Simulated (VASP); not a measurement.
A run of VASP 6.6.1:

The input INCAR:

```
SYSTEM = Mo2Cl9
  ALGO = Fast
  EDIFF = 1E-6
  ENCUT = 520
  GGA = PE
  ISIF = 2
  ISMEAR = 1
  LASPH = .TRUE.
  LCHARG = .TRUE.
  LELF = .TRUE.
  LREAL = .FALSE.
  LVHAR = .TRUE.
  LWAVE = .FALSE.
  NBANDS = 56
  NELM = 100
  PREC = Accurate
  SIGMA = 0.15
```

KPOINTS

```
k-points
0
G
  3 2 3
  0 0 0
```

Contents of POSCAR:

```
Mo2Cl9
1.0
    3.7441430000     -0.7242540000      5.4881060000
   -2.6056710000      8.1902550000      0.0295210000
   -2.7696450000     -0.9043670000      5.4431960000
Mo Cl
2 9
Direct
    0.7116265337      0.7132547375      0.8667917079
    0.2588593974      0.2785765656      0.0947625860
    0.2825267314      0.5443514626      0.2911917100
    0.6798362311      0.4315589445      0.8013115180
    0.8820948511      0.6371612318      0.1356288325
    0.1044310188      0.3791316972      0.8846051387
    0.4583863625      0.7331470056      0.7280327258
    0.4889319458      0.2642431442      0.3228808834
    0.9607220789      0.1581596812      0.4236491507
    0.6591329142      0.9282625550      0.0840393144
    0.3358392778      0.0586532974      0.9399674273
```

Potentials or basis: VASP PAW PBE potentials, release 64 (Mo_sv, Cl).

Launch:

```sh
$ cat potpaw_PBE.64/Mo_sv/POTCAR potpaw_PBE.64/Cl/POTCAR > POTCAR
$ mpirun -np 1 vasp_std > vasp.out
```

Hardware: 1 thread of Intel(R) Xeon(R) Platinum 8375C CPU @ 2.90GHz (Ice Lake), on a shared host.

Task: How long does it take, and how much memory?

Result: Run time: 7 min on 1 thread of Intel(R) Xeon(R) Platinum 8375C CPU @ 2.90GHz (Ice Lake), on a shared host, peak memory 0.42 GiB. Counts: scf iterations 19, k points 10.
